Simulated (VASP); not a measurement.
OSZICAR of a VASP run on TaC (rock salt):

### OSZICAR
```
       N       E                     dE             d eps       ncg     rms          rms(c)
DAV:   1     0.793841427829E+02    0.79384E+02   -0.84380E+03  1848   0.136E+03
DAV:   2    -0.223361526435E+02   -0.10172E+03   -0.97782E+02  2095   0.323E+02
DAV:   3    -0.256332834480E+02   -0.32971E+01   -0.32452E+01  2407   0.520E+01
DAV:   4    -0.256782887863E+02   -0.45005E-01   -0.44815E-01  2140   0.565E+00
DAV:   5    -0.256790699526E+02   -0.78117E-03   -0.78056E-03  2412   0.585E-01    0.251E+01
DAV:   6    -0.222835537911E+02    0.33955E+01   -0.16221E+01  2016   0.320E+01    0.966E+00
DAV:   7    -0.222294287056E+02    0.54125E-01   -0.32844E-01  2040   0.524E+00    0.586E+00
DAV:   8    -0.222053255436E+02    0.24103E-01   -0.69455E-02  2000   0.252E+00    0.402E-01
DAV:   9    -0.222039647665E+02    0.13608E-02   -0.12107E-02  2105   0.716E-01    0.195E-01
DAV:  10    -0.222036994090E+02    0.26536E-03   -0.18040E-03  2087   0.394E-01    0.291E-02
DAV:  11    -0.222036906788E+02    0.87303E-05   -0.52563E-05  2149   0.825E-02    0.185E-02
DAV:  12    -0.222036878097E+02    0.28691E-05   -0.90413E-06  2149   0.310E-02    0.832E-03
DAV:  13    -0.222036875215E+02    0.28819E-06   -0.32565E-07  1011   0.718E-03
   1 F= -.22203688E+02 E0= -.22203530E+02  d E =-.222037E+02
       N       E                     dE             d eps       ncg     rms          rms(c)
DAV:   1    -0.222912576318E+02   -0.87570E-01   -0.36162E+00  1866   0.274E+01    0.356E+00
DAV:   2    -0.222095265902E+02    0.81731E-01   -0.12992E-01  1884   0.456E+00    0.130E+00
DAV:   3    -0.221898714567E+02    0.19655E-01   -0.39665E-02  1995   0.214E+00    0.226E-01
DAV:   4    -0.221887754616E+02    0.10960E-02   -0.36003E-03  2186   0.731E-01    0.173E-01
DAV:   5    -0.221888456934E+02   -0.70232E-04   -0.24202E-04  2179   0.161E-01    0.220E-02
DAV:   6    -0.221888441712E+02    0.15222E-05   -0.12436E-05  2097   0.330E-02    0.123E-02
DAV:   7    -0.221888442275E+02   -0.56331E-07   -0.29930E-07  1053   0.650E-03
   2 F= -.22188844E+02 E0= -.22188696E+02  d E =0.148433E-01
       N       E                     dE             d eps       ncg     rms          rms(c)
DAV:   1    -0.222564994036E+02   -0.67655E-01   -0.17136E+00  1863   0.184E+01    0.250E+00
DAV:   2    -0.222174203135E+02    0.39079E-01   -0.59095E-02  1887   0.317E+00    0.920E-01
DAV:   3    -0.222074771891E+02    0.99431E-02   -0.20531E-02  1974   0.164E+00    0.139E-01
DAV:   4    -0.222071278783E+02    0.34931E-03   -0.12658E-03  2223   0.426E-01    0.129E-01
DAV:   5    -0.222071787202E+02   -0.50842E-04   -0.10708E-04  2138   0.104E-01    0.136E-02
DAV:   6    -0.222071792150E+02   -0.49482E-06   -0.44286E-06  2104   0.238E-02
   3 F= -.22207179E+02 E0= -.22207023E+02  d E =-.349169E-02
```

### Question
Which electronic solver shows in the log?

### Answer
It is blocked Davidson (ALGO = Normal, or the opening steps of other solvers). The INCAR had ALGO = Normal.

### Question
Can the final energy be trusted as converged?

### Answer
Self-consistency was reached. It stopped with EDIFF = 1E-6, NELM = 100, NSW = 60 and EDIFFG = -0.01 after 3 ionic steps (PBE GGA, plane waves, VASP's PBE PAW potentials (set 64)).

The compound is TaC in the rock salt structure. This run relaxes it. Symmetry was kept, so distortions that lower it aren't found. The electron count is odd and the run is not spin-polarised, which forces a metal.
